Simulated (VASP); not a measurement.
Here is the system:

```
CuI
1.0
    6.07728     0.00000     0.00000
    0.00000     4.29729     0.00000
    0.00000     0.00000    27.95949
Cu I
6 6
Direct
  0.92958   0.00000   0.66798
  0.52588   0.50000   0.61917
  0.01351   0.00000   0.53797
  0.51351   0.50000   0.46203
  0.02588   0.00000   0.38083
  0.42958   0.50000   0.33202
  0.26775   0.00000   0.61439
  0.75175   0.50000   0.69788
  0.26153   0.00000   0.46068
  0.76153   0.50000   0.53932
  0.25175   0.00000   0.30212
  0.76775   0.50000   0.38561
```

These are PBE GGA, VASP's PBE PAW potentials (set 64) (plane waves; VASP 6.6.1) values and carry that method's errors. Numerical set-up: PREC = Normal, 400 eV cut-off, 4×5×1 Γ-centred mesh, Gaussian smearing of 0.050 eV, potentials Cu I.

Unless said otherwise, spin-orbit coupling is left out, though it shifts the bands of the heavy elements here.

Task: Predict the energy per atom (σ→0), band gap (on the k-mesh) with the smallest direct gap where there is one.

Result: 
```yaml
band gap (on the k-mesh): 1.48 eV
smallest direct gap (on the k-mesh): 1.48 eV
energy per atom (σ→0): -2.760 eV/atom
```

The cell is a thin slab with vacuum, built from CuI (zinc blende): (110) face.
